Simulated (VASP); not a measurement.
Method: PBE GGA with D3 dispersion (Becke-Johnson damping), VASP's PBE PAW potentials (set 64) (plane waves; VASP).

VASP ran on this input.

**POSCAR**
```
C on Ti
1
    4.9200000000     0.0000000000     0.0000000000
   -2.4600000000     4.2608450000     0.0000000000
    0.0000000000     0.0000000000    24.9200000000
Ti C
12 8
Direct
  0.3333330000   0.9972843870   0.3112751141
  0.3333330000   0.9984454678   0.4976862310
  0.3333330000   0.3332150019   0.4058048513
  0.3333330000   0.3351326590   0.5941923439
  0.6639513870   0.6666670000   0.3112751141
  0.6651124678   0.6666670000   0.4976862310
  0.6667849981   0.0001179981   0.4058048513
  0.6648673410   0.9982003410   0.5941923439
  0.0027156130   0.3360486130   0.3112751141
  0.0015545322   0.3348875322   0.4976862310
  0.9998820019   0.6666670000   0.4058048513
  0.0017996590   0.6666670000   0.5941923439
  0.6666670000   0.3333330000   0.6832736619
  0.4943011904   0.5000435159   0.6834401759
  0.6609246745   0.8332894841   0.6834401759
  0.4999564841   0.9942576745   0.6834401759
  0.1723658096   0.3390753255   0.6834401759
  0.0057423255   0.5056988096   0.6834401759
  0.1667105159   0.8276341904   0.6834401759
  0.0000000000   0.0000000000   0.6832736619
```

KPOINTS:
```
Automatic mesh
0
Gamma
6 6 1
0 0 0
```

INCAR:
```
# general
SYSTEM  = C on Ti
PREC    = Normal
ENCUT   = 450
LREAL   = Auto   # projection in real space or not
LASPH   = T   # aspherical one-centre terms
SYMPREC = 1E-4

# electronic loop
EDIFF   = 1E-6
NELM    = 100   # most electronic steps
NELMIN  = 4
ALGO    = Normal
LMAXMIX = 4   # l cut-off of mixed one-centre charges

# smearing
ISMEAR  = 1   # Methfessel-Paxton
SIGMA   = 0.1

# functional
GGA     = PE
IVDW    = 12   # D3, Becke-Johnson

# output
LWAVE   = F
LCHARG  = F
LORBIT  = 11
LVHAR   = T

# other
LDIPOL  = T
IDIPOL  = 3
DIPOL   = 0.5 0.5 0.5
```

POTCAR, in this order: Ti C (PBE.64 set). Program: vasp_std. Read from the step before: WAVECAR.

### Question
What will the output report for the number of irreducible k-points (NKPTS), largest plane-wave count, number of space-group operations, FFT grid (NGX, NGY, NGZ)?

### Answer

* **number of irreducible k-points (NKPTS)**: 7
* **largest plane-wave count**: 11397
* **number of space-group operations**: 6
* **FFT grid (NGX, NGY, NGZ)**: 28 × 28 × 140

The cell is a stack of two materials on one in-plane lattice.
